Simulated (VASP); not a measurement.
# GaN: GW quasiparticle gap, part 3 of 4

How does the gap of GaN change from the starting functional to GW? The cell is of the wurtzite type, one of the forms listed for this formula. The start is a cell from a database of measured crystal structures.

VASP 6.6.1, plane waves and PAW; the level of theory is named at each step.

So far, quasiparticle gap on the mesh (eV): step 4 (G0W0, ENCUTGW 100, bands in the sums 104) 3.13. Also gap on the k-mesh (eV): step 3 (empty bands) 1.97.

The database entry behind the starting cell differs from later determinations by our own check (about 0.3 % short, ideal inner coordinate), so it need not match the best structure at ambient conditions.

### 6. G0W0, ENCUTGW 140, bands in the sums 176

This step: G0W0 on PBE; plane waves and PAW (Ga_d_GW, N_GW) (VASP 6.6.1).

ENCUTGW rises to 140 eV and the bands with it, to about the number of plane waves under that cutoff.

The input, INCAR:

```
SYSTEM = GaN
PREC = Accurate
ENCUT = 450
ISMEAR = 0
SIGMA = 0.01
LREAL = .FALSE.
GGA = PE
NBANDS = 176
ALGO = EVGW0
NELMGW = 1
ENCUTGW = 140
NOMEGA = 48
PRECFOCK = Fast
NBANDSGW = 32
LWAVE = .FALSE.
LCHARG = .FALSE.
```

The input, POSCAR:

```
GaN
1.0
    3.1800000000      0.0000000000      0.0000000000
   -1.5900000000      2.7539607840      0.0000000000
    0.0000000000      0.0000000000      5.1660000000
Ga N
2 2
Direct
    0.3333333333      0.6666666667      0.0000000000
    0.6666666667      0.3333333333      0.5000000000
    0.3333333333      0.6666666667      0.3750000000
    0.6666666667      0.3333333333      0.8750000000
```

The input, KPOINTS:

```
Automatic mesh
0
Gamma
6 6 4
0 0 0
```

The projector-augmented-wave data sets are Ga_d_GW and N_GW (PBE family, release 64).

Launch:

```bash
$ mpirun -np 8 vasp_std
```

The log of the run:

```text
[banner, memory and clock lines left out]
running    8 mpi-ranks, on    1 nodes
[...]
[... a notice as in an earlier step ...]

|                                                                             |
|           W    W    AA    RRRRR   N    N  II  N    N   GGGG   !!!           |
|           W    W   A  A   R    R  NN   N  II  NN   N  G    G  !!!           |
|           W    W  A    A  R    R  N N  N  II  N N  N  G       !!!           |
|           W WW W  AAAAAA  RRRRR   N  N N  II  N  N N  G  GGG   !            |
|           WW  WW  A    A  R   R   N   NN  II  N   NN  G    G                |
|           W    W  A    A  R    R  N    N  II  N    N   GGGG   !!!           |
|                                                                             |
|     The default for ENCUTGWSOFT is different in this version of VASP.       |
|     please manually set ENCUTGWSOFT =140 in the INCAR file.                 |
|                                                                             |

[...]
total number of BLAS operations       6183.71 Gflops
NQ=  17    0.3333    0.0000    0.5000,
|.........|.........|.........|.........|.........|.........|.........|.........
 performed      28986000 updates of chi_q(r,r)
 total number of BLAS operations       6597.55 Gflops
NQ=  18    0.5000    0.0000    0.5000,
|.........|.........|.........|.........|.........|.........|.........|.........
 performed      30413000 updates of chi_q(r,r)
 total number of BLAS operations       6967.51 Gflops
NQ=  19    0.1667    0.1667    0.5000,
|.........|.........|.........|.........|.........|.........|.........|.........
 performed      32313000 updates of chi_q(r,r)
 total number of BLAS operations       7396.61 Gflops
NQ=  20    0.3333    0.1667    0.5000,
|.........|.........|.........|.........|.........|.........|.........|.........
 performed      34483000 updates of chi_q(r,r)
 total number of BLAS operations       7898.49 Gflops
NQ=  21    0.3333    0.3333    0.5000,
|.........|.........|.........|.........|.........|.........|.........|.........
 performed      35730000 updates of chi_q(r,r)
 total number of BLAS operations       8200.55 Gflops
 resolving degeneracies of screened two electron integrals

 calculate QP shifts <psi_nk| G(iteration)W_0 |psi_nk>: iteration 1
 entering main loop
[key lines of the parts left out:]
E-fermi :   6.2303
```

Elapsed: 5.8 min, on 8 MPI ranks of AMD EPYC 7R43, shared host; peak memory 2 GiB; 46 min of CPU time.

Parts of OUTCAR (step 6):

```text
 QP shifts <psi_nk| G(iteration)W_0 |psi_nk>: iteration 1
 for sc-GW calculations column KS-energies equals QP-energies in previous step
 and V_xc(KS)=  KS-energies - (<T + V_ion + V_H > + <T+V_H+V_ion>^1  + <V_x>^1)
 k-point   1 :       0.0000    0.0000    0.0000
  band No.  KS-energies  QP-energies   sigma(KS)   V_xc(KS)     V^pw_x(r,r')   Z            occupation Imag(sigma)
    ...
     15       4.1848       3.5105     -17.7338     -16.8512     -20.8415       0.7641       2.0000       0.0939
     16       5.1853       4.6597     -18.3948     -17.7131     -21.2685       0.7710       2.0000       0.0853
     17       5.2451       4.6957     -18.4959     -17.7822     -21.4232       0.7698       2.0000       0.0866
     18       5.2451       4.6957     -18.4959     -17.7822     -21.4232       0.7698       2.0000       0.0866
     19       7.2155       7.8645     -12.6199     -13.4285      -9.1263       0.8027       0.0000      -0.0525
     20       9.5431      10.3153     -11.6161     -12.5739      -7.4030       0.8063       0.0000      -0.0731
     21      14.5038      15.4801     -13.2349     -14.5351      -7.7269       0.7508       0.0000      -0.1535
     22      15.1550      15.8392     -10.4022     -11.2606      -5.3334       0.7971       0.0000      -0.1231
    ...

[... 1 part as in an earlier step ...]

[... 2 further parts left out ...]
[key lines of the parts left out:]
E-fermi :   6.2303
```

The gap is now 3.169 eV, +40 meV against the GW run before. Spin-orbit coupling is left out.

### 7. Empty bands

This step: PBE; plane waves and PAW (Ga_d_GW, N_GW) (VASP 6.6.1).

The empty bands are made again, for the run that follows.

The input, INCAR:

```
SYSTEM = GaN
PREC = Accurate
ENCUT = 450
ISMEAR = 0
SIGMA = 0.01
LREAL = .FALSE.
GGA = PE
NBANDS = 256
ALGO = Exact
NELM = 1
LWAVE = .TRUE.
LCHARG = .FALSE.
LOPTICS = .TRUE.
NEDOS = 1000
CSHIFT = 0.1
```

POSCAR is that of step 6.

KPOINTS is that of step 6.

Launch:

```bash
$ mpirun -np 8 vasp_std
```

The log of the run:

```text
[banner, memory and clock lines left out]
running    8 mpi-ranks, on    1 nodes
[...]
[... a notice as in an earlier step ...]

 LDA part: xc-table for (Slater+PW92), standard interpolation
 found WAVECAR, reading the header
  number of bands has changed, file:    24 present:   256
  trying to continue reading WAVECAR, but it might fail
 POSCAR, INCAR and KPOINTS ok, starting setup
[...]
reading WAVECAR
 random initialization beyond band           24
 the WAVECAR file was read successfully
 initial charge from wavefunction
 entering main loop
       N       E                     dE             d eps       ncg     rms          rms(c)
[... 1 cycle as in an earlier step ...]
   1 F= -.24252622E+02 E0= -.24252622E+02  d E =-.596411E-16
 writing wavefunctions
 optical routines
 imaginary and real dielectric function
 recalculating local potential from charge density
 direction            1
 direction            2
 direction            3
```

Wall time 13 s (8 MPI ranks); peak memory 1.2 GiB; 95 s of CPU time.

OUTCAR, selected parts (step 7):

```text
  Total        1.4090235      1.4090235      2.0198892      0.0000000      0.0000000      0.0000000
  in kB       49.8987344     49.8987344     71.5317517      0.0000000      0.0000000      0.0000000
  external PRESSURE =      57.1097402 kB  Pullay stress =       0.0000000 kB

 POSITION                                       TOTAL-FORCE (eV/Angst)
 -----------------------------------------------------------------------------------
     -0.00000      1.83597      0.00000         0.000000     -0.000000     -0.135156
      1.59000      0.91799      2.58300         0.000000      0.000000     -0.135156
     -0.00000      1.83597      1.93725        -0.000000     -0.000000      0.135156
      1.59000      0.91799      4.52025        -0.000000     -0.000000      0.135156
 -----------------------------------------------------------------------------------
    total drift:                               -0.000000      0.000000      0.000348

[... 3 parts as in an earlier step ...]

[... 2 further parts left out ...]
[key lines of the parts left out:]
E-fermi :   5.2979
```

WAVECAR now holds 256 bands for 36 electrons.

### 8. G0W0, ENCUTGW 180, bands in the sums 256

This step: G0W0 on PBE; plane waves and PAW (Ga_d_GW, N_GW) (VASP 6.6.1).

ENCUTGW rises to 180 eV and the bands with it, to about the number of plane waves under that cutoff.

The input, INCAR:

```
SYSTEM = GaN
PREC = Accurate
ENCUT = 450
ISMEAR = 0
SIGMA = 0.01
LREAL = .FALSE.
GGA = PE
NBANDS = 256
ALGO = EVGW0
NELMGW = 1
ENCUTGW = 180
NOMEGA = 48
PRECFOCK = Fast
NBANDSGW = 32
LWAVE = .FALSE.
LCHARG = .FALSE.
```

POSCAR is that of step 7.

KPOINTS is that of step 7.

Launch:

```bash
$ mpirun -np 8 vasp_std
```

The log of the run:

```text
[banner, memory and clock lines left out]
running    8 mpi-ranks, on    1 nodes
[...]
[... a notice as in an earlier step ...]

|                                                                             |
|           W    W    AA    RRRRR   N    N  II  N    N   GGGG   !!!           |
|           W    W   A  A   R    R  NN   N  II  NN   N  G    G  !!!           |
|           W    W  A    A  R    R  N N  N  II  N N  N  G       !!!           |
|           W WW W  AAAAAA  RRRRR   N  N N  II  N  N N  G  GGG   !            |
|           WW  WW  A    A  R   R   N   NN  II  N   NN  G    G                |
|           W    W  A    A  R    R  N    N  II  N    N   GGGG   !!!           |
|                                                                             |
|     The default for ENCUTGWSOFT is different in this version of VASP.       |
|     please manually set ENCUTGWSOFT =180 in the INCAR file.                 |
|                                                                             |

[...]
total number of BLAS operations      19917.29 Gflops
NQ=  17    0.3333    0.0000    0.5000,
|.........|.........|.........|.........|.........|.........|.........|.........
 performed      42888000 updates of chi_q(r,r)
 total number of BLAS operations      21271.47 Gflops
NQ=  18    0.5000    0.0000    0.5000,
|.........|.........|.........|.........|.........|.........|.........|.........
 performed      45006000 updates of chi_q(r,r)
 total number of BLAS operations      22313.85 Gflops
NQ=  19    0.1667    0.1667    0.5000,
|.........|.........|.........|.........|.........|.........|.........|.........
 performed      47812000 updates of chi_q(r,r)
 total number of BLAS operations      23672.63 Gflops
NQ=  20    0.3333    0.1667    0.5000,
|.........|.........|.........|.........|.........|.........|.........|.........
 performed      51011000 updates of chi_q(r,r)
 total number of BLAS operations      25221.78 Gflops
NQ=  21    0.3333    0.3333    0.5000,
|.........|.........|.........|.........|.........|.........|.........|.........
 performed      52867000 updates of chi_q(r,r)
 total number of BLAS operations      26120.51 Gflops
 resolving degeneracies of screened two electron integrals

 calculate QP shifts <psi_nk| G(iteration)W_0 |psi_nk>: iteration 1
 entering main loop
[key lines of the parts left out:]
E-fermi :   6.2303
```

The job ended after 25 min (8 MPI ranks; peak memory 2.7 GiB).

OUTCAR, selected parts (step 8):

```text
 QP shifts <psi_nk| G(iteration)W_0 |psi_nk>: iteration 1
 for sc-GW calculations column KS-energies equals QP-energies in previous step
 and V_xc(KS)=  KS-energies - (<T + V_ion + V_H > + <T+V_H+V_ion>^1  + <V_x>^1)
 k-point   1 :       0.0000    0.0000    0.0000
  band No.  KS-energies  QP-energies   sigma(KS)   V_xc(KS)     V^pw_x(r,r')   Z            occupation Imag(sigma)
    ...
     15       4.1848       3.3967     -17.8845     -16.8512     -20.8415       0.7628       2.0000       0.0635
     16       5.1853       4.5402     -18.5519     -17.7131     -21.2685       0.7690       2.0000       0.0591
     17       5.2451       4.5774     -18.6516     -17.7822     -21.4232       0.7680       2.0000       0.0597
     18       5.2451       4.5774     -18.6516     -17.7822     -21.4232       0.7680       2.0000       0.0597
     19       7.2155       7.7656     -12.7418     -13.4285      -9.1263       0.8012       0.0000      -0.0755
     20       9.5431      10.2296     -11.7218     -12.5739      -7.4030       0.8056       0.0000      -0.0842
     21      14.5038      15.3715     -13.3747     -14.5351      -7.7269       0.7477       0.0000      -0.1353
     22      15.1550      15.7735     -10.4851     -11.2606      -5.3334       0.7976       0.0000      -0.1036
    ...

[... 1 part as in an earlier step ...]

[... 2 further parts left out ...]
[key lines of the parts left out:]
E-fermi :   6.2303
```

The gap is now 3.188 eV, +19 meV against the GW run before. Spin-orbit coupling is left out.

### 9. Empty bands

This step: PBE; plane waves and PAW (Ga_d_GW, N_GW) (VASP 6.6.1).

The empty bands are made again, for the run that follows.

The input, INCAR:

```
SYSTEM = GaN
PREC = Accurate
ENCUT = 450
ISMEAR = 0
SIGMA = 0.01
LREAL = .FALSE.
GGA = PE
NBANDS = 336
ALGO = Exact
NELM = 1
LWAVE = .TRUE.
LCHARG = .FALSE.
LOPTICS = .TRUE.
NEDOS = 1000
CSHIFT = 0.1
```

POSCAR is that of step 8.

KPOINTS is that of step 8.

Launch:

```bash
$ mpirun -np 8 vasp_std
```

The log of the run:

```text
[banner, memory and clock lines left out]
running    8 mpi-ranks, on    1 nodes
[...]
[... a notice as in an earlier step ...]

 LDA part: xc-table for (Slater+PW92), standard interpolation
 found WAVECAR, reading the header
  number of bands has changed, file:    24 present:   336
  trying to continue reading WAVECAR, but it might fail
 POSCAR, INCAR and KPOINTS ok, starting setup
[...]
reading WAVECAR
 random initialization beyond band           24
 the WAVECAR file was read successfully
 initial charge from wavefunction
 entering main loop
       N       E                     dE             d eps       ncg     rms          rms(c)
DIA:   1    -0.242526220195E+02   -0.24253E+02    0.00000E+00     0   0.000E+00
   1 F= -.24252622E+02 E0= -.24252622E+02  d E =-.461566-145
 writing wavefunctions
 optical routines
 imaginary and real dielectric function
 recalculating local potential from charge density
 direction            1
 direction            2
 direction            3
```

Elapsed: 30 s, on 8 MPI ranks; peak memory 1.3 GiB; 3.1 min of CPU time.

Parts of OUTCAR (step 9):

```text
  Total        1.4090234      1.4090234      2.0198892      0.0000000      0.0000000     -0.0000000
  in kB       49.8987343     49.8987343     71.5317512      0.0000000      0.0000000     -0.0000000
  external PRESSURE =      57.1097399 kB  Pullay stress =       0.0000000 kB

 POSITION                                       TOTAL-FORCE (eV/Angst)
 -----------------------------------------------------------------------------------
     -0.00000      1.83597      0.00000         0.000000      0.000000     -0.135156
      1.59000      0.91799      2.58300        -0.000000      0.000000     -0.135156
     -0.00000      1.83597      1.93725         0.000000      0.000000      0.135156
      1.59000      0.91799      4.52025         0.000000      0.000000      0.135156
 -----------------------------------------------------------------------------------
    total drift:                               -0.000000      0.000000      0.000348

  FREE ENERGIE OF THE ION-ELECTRON SYSTEM (eV)
  ---------------------------------------------------
  free  energy   TOTEN  =       -24.2526220195 eV

  energy  without entropy=      -24.2526220195  energy(sigma->0) =      -24.25262202

[... 1 part as in an earlier step ...]

[... 2 further parts left out ...]
[key lines of the parts left out:]
E-fermi :   5.4254
```

WAVECAR now holds 336 bands for 36 electrons.

### 10. G0W0, ENCUTGW 220, bands in the sums 336

This step: G0W0 on PBE; plane waves and PAW (Ga_d_GW, N_GW) (VASP 6.6.1).

ENCUTGW rises to 220 eV and the bands with it, to about the number of plane waves under that cutoff.

The input, INCAR:

```
SYSTEM = GaN
PREC = Accurate
ENCUT = 450
ISMEAR = 0
SIGMA = 0.01
LREAL = .FALSE.
GGA = PE
NBANDS = 336
ALGO = EVGW0
NELMGW = 1
ENCUTGW = 220
NOMEGA = 48
PRECFOCK = Fast
NBANDSGW = 32
LWAVE = .FALSE.
LCHARG = .FALSE.
```

POSCAR is that of step 9.

KPOINTS is that of step 9.

Launch:

```bash
$ mpirun -np 8 vasp_std
```

The log of the run:

```text
[banner, memory and clock lines left out]
running    8 mpi-ranks, on    1 nodes
[...]
[... a notice as in an earlier step ...]

|                                                                             |
|           W    W    AA    RRRRR   N    N  II  N    N   GGGG   !!!           |
|           W    W   A  A   R    R  NN   N  II  NN   N  G    G  !!!           |
|           W    W  A    A  R    R  N N  N  II  N N  N  G       !!!           |
|           W WW W  AAAAAA  RRRRR   N  N N  II  N  N N  G  GGG   !            |
|           WW  WW  A    A  R   R   N   NN  II  N   NN  G    G                |
|           W    W  A    A  R    R  N    N  II  N    N   GGGG   !!!           |
|                                                                             |
|     The default for ENCUTGWSOFT is different in this version of VASP.       |
|     please manually set ENCUTGWSOFT =220 in the INCAR file.                 |
|                                                                             |

[...]
total number of BLAS operations      47352.70 Gflops
NQ=  17    0.3333    0.0000    0.5000,
|.........|.........|.........|.........|.........|.........|.........|.........
 performed      56785000 updates of chi_q(r,r)
 total number of BLAS operations      50551.12 Gflops
NQ=  18    0.5000    0.0000    0.5000,
|.........|.........|.........|.........|.........|.........|.........|.........
 performed      59594000 updates of chi_q(r,r)
 total number of BLAS operations      53211.06 Gflops
NQ=  19    0.1667    0.1667    0.5000,
|.........|.........|.........|.........|.........|.........|.........|.........
 performed      63306000 updates of chi_q(r,r)
 total number of BLAS operations      56445.73 Gflops
NQ=  20    0.3333    0.1667    0.5000,
|.........|.........|.........|.........|.........|.........|.........|.........
 performed      67534000 updates of chi_q(r,r)
 total number of BLAS operations      60265.23 Gflops
NQ=  21    0.3333    0.3333    0.5000,
|.........|.........|.........|.........|.........|.........|.........|.........
 performed      69999000 updates of chi_q(r,r)
 total number of BLAS operations      62654.04 Gflops
 resolving degeneracies of screened two electron integrals

 calculate QP shifts <psi_nk| G(iteration)W_0 |psi_nk>: iteration 1
 entering main loop
[key lines of the parts left out:]
E-fermi :   6.2303
```

It took 37 min on 8 MPI ranks; peak memory 3.5 GiB.

Parts of OUTCAR (step 10):

```text
 QP shifts <psi_nk| G(iteration)W_0 |psi_nk>: iteration 1
 for sc-GW calculations column KS-energies equals QP-energies in previous step
 and V_xc(KS)=  KS-energies - (<T + V_ion + V_H > + <T+V_H+V_ion>^1  + <V_x>^1)
 k-point   1 :       0.0000    0.0000    0.0000
  band No.  KS-energies  QP-energies   sigma(KS)   V_xc(KS)     V^pw_x(r,r')   Z            occupation Imag(sigma)
    ...
     15       4.1848       3.3163     -17.9908     -16.8512     -20.8415       0.7622       2.0000       0.0356
     16       5.1853       4.4550     -18.6637     -17.7131     -21.2685       0.7682       2.0000       0.0315
     17       5.2451       4.4920     -18.7634     -17.7822     -21.4232       0.7675       2.0000       0.0328
     18       5.2451       4.4920     -18.7634     -17.7822     -21.4232       0.7675       2.0000       0.0328
     19       7.2155       7.6933     -12.8318     -13.4285      -9.1263       0.8008       0.0000      -0.0785
     20       9.5431      10.1756     -11.7884     -12.5739      -7.4030       0.8052       0.0000      -0.0821
     21      14.5038      15.3024     -13.4676     -14.5351      -7.7269       0.7481       0.0000      -0.1511
     22      15.1550      15.7322     -10.5370     -11.2606      -5.3334       0.7978       0.0000      -0.1244
    ...

[... 1 part as in an earlier step ...]

[... 2 further parts left out ...]
[key lines of the parts left out:]
E-fermi :   6.2303
```

The gap is now 3.201 eV, +13 meV against the GW run before. Spin-orbit coupling is left out.

(Part 3 of 4 ends here.)

[Lines on the potential files, build, host, timing and source positions are cut from VASP's logs without a mark.]

[Logs are printed without paths, hosts, clocks, repeated set-up lines and the standing remarks that a program may print on its own settings, such as how far it seeks lower states.]

[Hosts, paths, dates, database ids (printed as entryN), source tags and the programs' standing remarks are cut or masked in the printed files.]

[Pressures printed for these runs are not shown converged in the cutoff: they can be off by several GPa and have the wrong sign.]

[In band tables of VASP the shares of atoms and orbitals are scaled to a sum of 1 inside the atoms' spheres.]
